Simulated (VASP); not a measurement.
# HF on Si(100), buckled dimers, part 4 of 11

Does HF stick to Si(100), buckled dimers, and does it stay whole? The molecule starts over a lower dimer atom site, upright.

VASP 6.6.1, plane waves and PAW; the level of theory is named at each step.

So far. Step 4 (The free molecule): The run ended after 3 ionic steps, 0.001 eV below its first step, once the forces on the free atoms met EDIFFG = -0.03. Step 4 (The free molecule): Energy at zero smearing: -7.89330 eV.

## Step 5: Relaxing the adsorbed molecule

This step: PBE with D3(BJ); plane waves and PAW (Si, H, F) (VASP 6.6.1).

System of this step: Si(100), buckled dimers. The cell holds 34 atoms: 24 Si, 9 H and 1 F. Cell: a = 7.707 Å, b = 7.707 Å, c = 25.549 Å, α = 90.0°, β = 90.0°, γ = 90.0°. It derives from Si. six layers of Si with buckled dimers on top and H below. Vacuum lies along c.

The molecule is set on the slab as cut, not on the relaxed one, and relaxes with the free layers. ISYM = 0 lifts the symmetry, but a start on a mirror plane can still stay on it.

Input file INCAR:

```
SYSTEM = Si24H9F
PREC = Normal
ENCUT = 400
EDIFF = 1E-05
NELM = 120
ISMEAR = 0
SIGMA = 0.05
LREAL = Auto
ALGO = Fast
GGA = PE
IVDW = 12
NBANDS = 80
LORBIT = 11
LWAVE = .FALSE.
LCHARG = .FALSE.
KPAR = 4
NCORE = 2
IBRION = 2
NSW = 70
ISIF = 2
EDIFFG = -0.05
POTIM = 0.4
MAXMIX = 40
IDIPOL = 3
LDIPOL = .TRUE.
DIPOL = 0.5 0.5 0.438
ISYM = 0
```

Input file POSCAR:

```
Si24H9F
1.0
    7.7074639149      0.0000000000      0.0000000000
    0.0000000000      7.7074639149      0.0000000000
    0.0000000000      0.0000000000     25.5491610000
Si H F
24 9 1
Selective dynamics
Direct
    0.0000000000      0.0000000000      0.3328003600  F F F
    0.5000000000      0.0000000000      0.3328003600  F F F
    0.0000000000      0.5000000000      0.3328003600  F F F
    0.5000000000      0.5000000000      0.3328003600  F F F
    0.2500000000      0.0000000000      0.3861289200  F F F
    0.7500000000      0.0000000000      0.3861289200  F F F
    0.2500000000      0.5000000000      0.3861289200  F F F
    0.7500000000      0.5000000000      0.3861289200  F F F
    0.2500000000      0.2500000000      0.4394574800  T T T
    0.7500000000      0.2500000000      0.4394574800  T T T
    0.2500000000      0.7500000000      0.4394574800  T T T
    0.7500000000      0.7500000000      0.4394574800  T T T
    0.0000000000      0.2500000000      0.4927860400  T T T
    0.5000000000      0.2500000000      0.4927860400  T T T
    0.0000000000      0.7500000000      0.4927860400  T T T
    0.5000000000      0.7500000000      0.4927860400  T T T
    0.0000000000      0.0000000000      0.5461146100  T T T
    0.5000000000      0.0000000000      0.5461146100  T T T
    0.0000000000      0.5000000000      0.5461146100  T T T
    0.5000000000      0.5000000000      0.5461146100  T T T
    0.2500000000      0.0973082700      0.6111852400  T T T
    0.7500000000      0.0973082700      0.5837870800  T T T
    0.2500000000      0.4026917300      0.5837870800  T T T
    0.7500000000      0.4026917300      0.6111852400  T T T
    0.0000000000      0.1430561400      0.2935517100  F F F
    0.0000000000      0.8569438600      0.2935517100  F F F
    0.5000000000      0.1430561400      0.2935517100  F F F
    0.5000000000      0.8569438600      0.2935517100  F F F
    0.0000000000      0.6430561400      0.2935517100  F F F
    0.0000000000      0.3569438600      0.2935517100  F F F
    0.5000000000      0.6430561400      0.2935517100  F F F
    0.5000000000      0.3569438600      0.2935517100  F F F
    0.2500000000      0.4026917300      0.7064482900  T T T
    0.2500000000      0.4026917300      0.6698955800  T T T
```

Input file KPOINTS:

```
Automatic mesh
0
Gamma
3 3 1
0 0 0
```

The projector-augmented-wave data sets are Si, H and F (PBE family, release 64).

On the command line:

```bash
> mpirun -np 8 vasp_std
```

The program printed:

```text
[banner, memory and clock lines left out]
running    8 mpi-ranks, on    1 nodes
[...]
LDA part: xc-table for (Slater+PW92), standard interpolation
 POSCAR, INCAR and KPOINTS ok, starting setup
[...]
entering main loop
       N       E                     dE             d eps       ncg     rms          rms(c)
DAV:   1     0.534936399605E+03    0.53494E+03   -0.31711E+04   808   0.832E+02
DAV:   2    -0.877521796975E+02   -0.62269E+03   -0.59444E+03  1120   0.178E+02
DAV:   3    -0.160601579247E+03   -0.72849E+02   -0.71927E+02   960   0.631E+01
DAV:   4    -0.163098240629E+03   -0.24967E+01   -0.24866E+01  1080   0.135E+01
[...]
RMM:  21    -0.156951615181E+03   -0.50778E-04   -0.48360E-06   419   0.337E-03    0.771E-04
RMM:  22    -0.156951651327E+03   -0.36146E-04   -0.39901E-06   386   0.303E-03    0.467E-04
RMM:  23    -0.156951657290E+03   -0.59630E-05   -0.95577E-07   293   0.226E-03
   1 F= -.16321525E+03 E0= -.16321524E+03  d E =-.163215E+03
[... from here on, the cycles between the ionic steps are left out ...]
   2 F= -.16377945E+03 E0= -.16377945E+03  d E =-.564196E+00
   6 F= -.16453171E+03 E0= -.16453170E+03  d E =-.162554E+00
  11 F= -.16465363E+03 E0= -.16465361E+03  d E =-.507376E-01
  16 F= -.16471457E+03 E0= -.16471457E+03  d E =-.131035E-01
  21 F= -.16474408E+03 E0= -.16474408E+03  d E =-.825359E-02
  26 F= -.16478323E+03 E0= -.16478322E+03  d E =-.944863E-02
  31 F= -.16481543E+03 E0= -.16481543E+03  d E =-.128533E-01
  36 F= -.16482749E+03 E0= -.16482749E+03  d E =-.818312E-03
  41 F= -.16483942E+03 E0= -.16483942E+03  d E =-.246400E-02
  46 F= -.16484903E+03 E0= -.16484903E+03  d E =-.935073E-02
  51 F= -.16485376E+03 E0= -.16485376E+03  d E =-.397902E-02
  56 F= -.16486153E+03 E0= -.16486152E+03  d E =-.449234E-02
  61 F= -.16487000E+03 E0= -.16487000E+03  d E =-.224927E-02
  66 F= -.16488065E+03 E0= -.16488065E+03  d E =-.492991E-02
  69 F= -.16488648E+03 E0= -.16488648E+03  d E =-.582812E-02
  70 F= -.16488674E+03 E0= -.16488674E+03  d E =-.609396E-02
[...]
```

Run time: 35 min. Hardware: 8 MPI ranks of AMD EPYC 7R43, shared host; peak memory 4.2 GiB.

OUTCAR, selected parts (step 5):

```text
 Edisp (eV)   -6.28132

 dipolmoment           0.000000      0.000000      0.015618 electrons x Angstroem

 k-point     1 :       0.0000    0.0000    0.0000
  band No.  band energies     occupation
    ...
     52      -2.2084      2.00000
     53      -2.0871      2.00000
     54      -2.0581      2.00000
     55      -1.8750      2.00000
     56      -1.8127      2.00000
     57      -1.2572      0.00000
     58      -0.4518      0.00000
     59      -0.3772      0.00000
     60      -0.3382      0.00000
     61      -0.0754      0.00000
    ...

 Edisp (eV)   -6.28108

  Total      -6.32614     3.68705    -9.20699     0.00005    -1.04032     0.00017
  in kB      -6.67805     3.89215    -9.71916     0.00005    -1.09819     0.00017
  external pressure =       -4.17 kB  Pullay stress =        0.00 kB

 POSITION                                       TOTAL-FORCE (eV/Angst)
 -----------------------------------------------------------------------------------
      0.00000      0.00000      8.50277        -0.000704     -0.145190     -0.283447
      3.85373      0.00000      8.50277         0.000699     -0.145190     -0.283447
      0.00000      3.85373      8.50277         0.016017      0.160060     -0.283550
      3.85373      3.85373      8.50277        -0.016020      0.160062     -0.283550
      1.92687      0.00000      9.86527         0.000004     -0.448826     -0.252070
      5.78060      0.00000      9.86527         0.000005     -0.159750     -0.149860
      1.92687      3.85373      9.86527         0.000004      0.272939     -0.173854
      5.78060      3.85373      9.86527         0.000003      0.451660     -0.193715
      1.92687      1.91395     11.15650        -0.000048      0.085977      0.050260
      5.78060      1.94498     11.17092        -0.000075     -0.152130     -0.038266
      1.92687      5.77622     11.29898         0.000003     -0.040776      0.019131
      5.78060      5.79437     11.29584        -0.000008      0.060879      0.091699
      0.00370      1.93703     12.48759         0.061737     -0.027294     -0.058572
      3.85002      1.93703     12.48759        -0.061615     -0.027264     -0.058627
[...]
-----------------------------------------------------------------------------------
    total drift:                                0.000016      0.004501      0.188502

  FREE ENERGIE OF THE ION-ELECTRON SYSTEM (eV)
  ---------------------------------------------------
  free  energy   TOTEN  =      -164.8867435498 eV

  energy  without entropy=     -164.8867433692  energy(sigma->0) =     -164.88674346

 vacuum level on the upper side and lower side of the slab         3.393         3.358

[... 3 parts as in an earlier step ...]

[... 12 further parts left out ...]
[key lines of the parts left out:]
E-fermi :  -1.4191
```

Relaxation path (22 of 70):

```
step  energy less that of the first step (eV)  largest force (eV/Å)
   1                                   0.0000                1.6513
   4                                  -0.3788               14.1097
   8                                  -1.3867                1.7250
  11                                  -1.4384                0.6028
  14                                  -1.4700                0.3278
  17                                  -1.4994                0.6997
  21                                  -1.5288                0.2646
  24                                  -1.5585                0.5893
  27                                  -1.5755                0.3265
  31                                  -1.6002                0.2266
  34                                  -1.6087                0.3768
  37                                  -1.6145                0.1692
  40                                  -1.6232                0.1624
  44                                  -1.6258                0.2896
  47                                  -1.6297                0.3829
  50                                  -1.6407                0.2925
  54                                  -1.6455                0.1321
  57                                  -1.6476                0.1858
  60                                  -1.6525                0.2709
  63                                  -1.6592                0.1948
  67                                  -1.6664                0.4785
  70                                  -1.6715                0.1857
```

The atoms that moved most (Å):

```
atom      dx      dy      dz  length
 F34   0.000   0.653   0.386   0.759
 H33   0.000  -0.291  -0.450   0.536
Si22   0.000   0.226  -0.184   0.292
Si23   0.000  -0.140  -0.138   0.197
Si24   0.000   0.107  -0.161   0.194
Si17   0.133   0.109   0.064   0.184
Si18  -0.133   0.109   0.064   0.184
Si19  -0.117  -0.076   0.032   0.144
```

The relaxed structure:

```xyz
34
Lattice="7.7075 0.0000 0.0000 0.0000 7.7075 0.0000 0.0000 0.0000 25.5492" Properties=species:S:1:pos:R:3
Si    0.0000    0.0000    8.5028
Si    3.8537    0.0000    8.5028
Si    0.0000    3.8537    8.5028
Si    3.8537    3.8537    8.5028
Si    1.9269    0.0000    9.8653
Si    5.7806    0.0000    9.8653
Si    1.9269    3.8537    9.8653
Si    5.7806    3.8537    9.8653
Si    1.9269    1.9140   11.1565
Si    5.7806    1.9450   11.1709
Si    1.9269    5.7762   11.2990
Si    5.7806    5.7944   11.2958
Si    0.0037    1.9370   12.4876
Si    3.8500    1.9370   12.4876
Si    0.0036    5.7978   12.7234
Si    3.8501    5.7978   12.7234
Si    0.1335    0.1089   14.0169
Si    3.7203    0.1089   14.0169
Si   -0.1172    3.7774   13.9849
Si    3.9710    3.7774   13.9849
Si    1.9269    0.6990   15.5067
Si    5.7806    0.9764   14.7315
Si    1.9269    2.9637   14.7774
Si    5.7806    3.2112   15.4542
H     0.0000    1.1026    7.5000
H     0.0000    6.6049    7.5000
H     3.8537    1.1026    7.5000
H     3.8537    6.6049    7.5000
H     0.0000    4.9563    7.5000
H     0.0000    2.7511    7.5000
H     3.8537    4.9563    7.5000
H     3.8537    2.7511    7.5000
H     1.9269    2.8131   17.5991
F     1.9269    3.7568   17.5011
```

The run used up its steps with a largest force of 0.19 eV/Å at its last finished step, so it is continued.

[end of part 4 of 11]

[Lines on the potential files, build, host, timing and source positions are cut from VASP's logs without a mark.]

[Logs are printed without paths, hosts, clocks, repeated set-up lines and the standing remarks that a program may print on its own settings, such as how far it seeks lower states.]

[Hosts, paths, dates, database ids (printed as entryN), source tags and the programs' standing remarks are cut or masked in the printed files.]

[Runs that stopped without an error message from VASP are left out.]

[In band tables of VASP the shares of atoms and orbitals are scaled to a sum of 1 inside the atoms' spheres.]
